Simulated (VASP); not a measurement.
Calculation: PBE GGA, VASP's PBE PAW potentials (set 64) (plane waves; VASP).

The input files of a VASP run:

**KPOINTS**
```
Automatic mesh
0
Gamma
5 11 1
0 0 0
```

### POSCAR
```
Ni(211) slab
1
    6.0897982416     0.0000000000     0.0000000000
    0.0000000000     2.4861497873     0.0000000000
    0.0000000000     0.0000000000    29.3365187463
Ni
20
Direct
  0.8333330000   0.2500000000   0.2675920000
  0.1666670000   0.7500000000   0.2920560000
  0.5000000000   0.2500000000   0.3165200000
  0.8333330000   0.7500000000   0.3409840000
  0.1666670000   0.2500000000   0.3654480000
  0.5000000000   0.7500000000   0.3899120000
  0.8333330000   0.2500000000   0.4143760000
  0.1666670000   0.7500000000   0.4388400000
  0.5000000000   0.2500000000   0.4633040000
  0.8333330000   0.7500000000   0.4877680000
  0.1666670000   0.2500000000   0.5122320000
  0.5000000000   0.7500000000   0.5366960000
  0.8333330000   0.2500000000   0.5611600000
  0.1666670000   0.7500000000   0.5856240000
  0.5000000000   0.2500000000   0.6100880000
  0.8333330000   0.7500000000   0.6345520000
  0.1666670000   0.2500000000   0.6590160000
  0.5000000000   0.7500000000   0.6834800000
  0.8333330000   0.2500000000   0.7079440000
  0.1666670000   0.7500000000   0.7324080000
```

**INCAR**
```
LASPH=.TRUE.   # aspherical one-centre terms
ISPIN=2   # spin-polarised
SYSTEM=Ni(211) slab
ENCUT=400   # plane-wave cut-off (eV)
DIPOL=0.5 0.5 0.5
ISMEAR=1   # Methfessel-Paxton
LDIPOL=.TRUE.
LORBIT=11   # lm-projected
LVHAR=.TRUE.
NELM=100   # most electronic steps
GGA=PE   # PBE
LREAL=Auto   # projection in real space or not
NELMIN=4
PREC=Normal
MAGMOM=20*0.8
ALGO=Normal
LWAVE=.FALSE.
EDIFF=1E-6   # SCF stop (eV)
IDIPOL=3
SIGMA=0.1   # width (eV)
LMAXMIX=4
LCHARG=.FALSE.
```

POTCAR, in this order: Ni (PBE.64 set). Program: vasp_std. Read from the step before: WAVECAR.

Output of the run:

### OSZICAR
```
       N       E                     dE             d eps       ncg     rms          rms(c)
DAV:   1    -0.105135473144E+03   -0.10514E+03   -0.42574E-03 14024   0.788E-01    0.107E+00
DAV:   2    -0.106335204434E+03   -0.11997E+01   -0.17358E+00 11120   0.187E+01    0.201E+01
DAV:   3    -0.105113555710E+03    0.12216E+01   -0.17224E+00 10600   0.174E+01    0.726E-01
DAV:   4    -0.105134248816E+03   -0.20693E-01   -0.18790E-02 11104   0.177E+00    0.115E+00
DAV:   5    -0.105132861277E+03    0.13875E-02   -0.10319E-02 10008   0.139E+00    0.542E-01
DAV:   6    -0.105132624921E+03    0.23636E-03   -0.22232E-03 10008   0.640E-01    0.277E-01
DAV:   7    -0.105132687918E+03   -0.62997E-04   -0.69627E-04  9920   0.360E-01    0.212E-01
DAV:   8    -0.105132592315E+03    0.95604E-04   -0.43140E-04  9920   0.321E-01    0.992E-02
DAV:   9    -0.105132642217E+03   -0.49902E-04   -0.15783E-04 10080   0.200E-01    0.118E-01
DAV:  10    -0.105132604334E+03    0.37883E-04   -0.93408E-05  9928   0.165E-01    0.338E-02
DAV:  11    -0.105132607265E+03   -0.29308E-05   -0.22949E-05 11008   0.638E-02    0.301E-02
DAV:  12    -0.105132612335E+03   -0.50706E-05   -0.11850E-05  9744   0.479E-02    0.234E-02
DAV:  13    -0.105132612743E+03   -0.40738E-06   -0.38912E-06  6376   0.319E-02
   1 F= -.10513261E+03 E0= -.10513502E+03  d E =0.721288E-02  mag=    13.0955
```

OUTCAR:
```
------------------------ aborting loop because EDIFF is reached ----------------------------------------
  FORCE on cell =-STRESS in cart. coord.  units (eV):
  Direction    XX          YY          ZZ          XY          YZ          ZX
  --------------------------------------------------------------------------------------
  Total       -5.1277386     -5.3575863     -3.5048653      0.0000000      0.0000000     -0.0437468
  in kB      -18.4968464    -19.3259559    -12.6427964      0.0000000      0.0000000     -0.1578039
  external PRESSURE =     -16.8218662 kB  Pullay stress =       0.0000000 kB
  volume of cell :      444.16
      direct lattice vectors                 reciprocal lattice vectors
     6.089798242  0.000000000  0.000000000     0.164209053  0.000000000  0.000000000
     0.000000000  2.486149787  0.000000000     0.000000000  0.402228379  0.000000000
     0.000000000  0.000000000 29.336518746     0.000000000  0.000000000  0.034087207
 POSITION                                       TOTAL-FORCE (eV/Angst)
 -----------------------------------------------------------------------------------
      5.07483      0.62154      7.85022         0.164558     -0.000000      0.648611
      1.01497      1.86461      8.56791        -0.133624      0.000000      0.070203
      3.04490      0.62154      9.28559        -0.068726     -0.000000     -0.258632
      5.07483      1.86461     10.00328        -0.080387     -0.000000     -0.334938
      1.01497      0.62154     10.72097         0.119901     -0.000000     -0.027595
      3.04490      1.86461     11.43866         0.018651     -0.000000     -0.043355
      5.07483      0.62154     12.15635        -0.020359     -0.000000     -0.009078
      1.01497      1.86461     12.87404        -0.021192     -0.000000     -0.081154
      3.04490      0.62154     13.59173         0.002301     -0.000000      0.016977
      5.07483      1.86461     14.30942         0.014181     -0.000000     -0.017024
      1.01497      0.62154     15.02710        -0.014181      0.000000      0.017024
      3.04490      1.86461     15.74479        -0.002301      0.000000     -0.016977
      5.07483      0.62154     16.46248         0.021192     -0.000000      0.081154
      1.01497      1.86461     17.18017         0.020359     -0.000000      0.009078
      3.04490      0.62154     17.89786        -0.018651     -0.000000      0.043355
      5.07483      1.86461     18.61555        -0.119901     -0.000000      0.027595
      1.01497      0.62154     19.33324         0.080387      0.000000      0.334938
      3.04490      1.86461     20.05092         0.068726     -0.000000      0.258632
      5.07483      0.62154     20.76861         0.133624     -0.000000     -0.070203
      1.01497      1.86461     21.48630        -0.164558     -0.000000     -0.648611
 -----------------------------------------------------------------------------------
    total drift:                                0.000000      0.000000     -0.000000
  FREE ENERGIE OF THE ION-ELECTRON SYSTEM (eV)
  ---------------------------------------------------
  free  energy   TOTEN  =      -105.1326127427 eV

  energy  without entropy=     -105.1398256264  energy(sigma->0) =     -105.13501704

 total charge

# of ion       s       p       d       tot
------------------------------------------
    1        0.471   0.289   8.323   9.083
    2        0.485   0.383   8.296   9.163
    3        0.489   0.427   8.299   9.216
    4        0.495   0.496   8.311   9.302
    5        0.495   0.495   8.315   9.305
    6        0.497   0.497   8.311   9.305
    7        0.499   0.500   8.311   9.309
    8        0.499   0.499   8.312   9.310
    9        0.499   0.500   8.311   9.309
   10        0.498   0.500   8.312   9.310
   11        0.498   0.500   8.312   9.310
   12        0.499   0.500   8.311   9.309
   13        0.499   0.499   8.312   9.310
   14        0.499   0.500   8.311   9.309
   15        0.497   0.497   8.311   9.305
   16        0.495   0.495   8.315   9.305
   17        0.495   0.496   8.311   9.302
   18        0.489   0.427   8.299   9.216
   19        0.485   0.383   8.296   9.163
   20        0.471   0.289   8.323   9.083
--------------------------------------------------
tot          9.851   9.172 166.199 185.223

 magnetization (x)

# of ion       s       p       d       tot
------------------------------------------
    1       -0.001  -0.015   0.767   0.751
    2       -0.005  -0.023   0.756   0.728
    3       -0.007  -0.026   0.710   0.677
    4       -0.007  -0.026   0.681   0.649
    5       -0.007  -0.026   0.697   0.664
    6       -0.007  -0.026   0.694   0.661
    7       -0.006  -0.025   0.667   0.636
    8       -0.006  -0.026   0.669   0.636
    9       -0.007  -0.026   0.682   0.649
   10       -0.007  -0.025   0.666   0.633
   11       -0.007  -0.025   0.666   0.633
   12       -0.007  -0.026   0.682   0.649
   13       -0.006  -0.026   0.669   0.636
   14       -0.006  -0.025   0.667   0.636
   15       -0.007  -0.026   0.694   0.661
   16       -0.007  -0.026   0.697   0.664
   17       -0.007  -0.026   0.681   0.649
   18       -0.007  -0.026   0.710   0.677
   19       -0.005  -0.023   0.756   0.728
   20       -0.001  -0.015   0.767   0.751
--------------------------------------------------
tot         -0.121  -0.488  13.976  13.366
```
(Selected blocks of OUTCAR.)

The run did not end as a converged relaxation.

The cell is a thin slab with vacuum, built from Ni (fcc): (211) face.
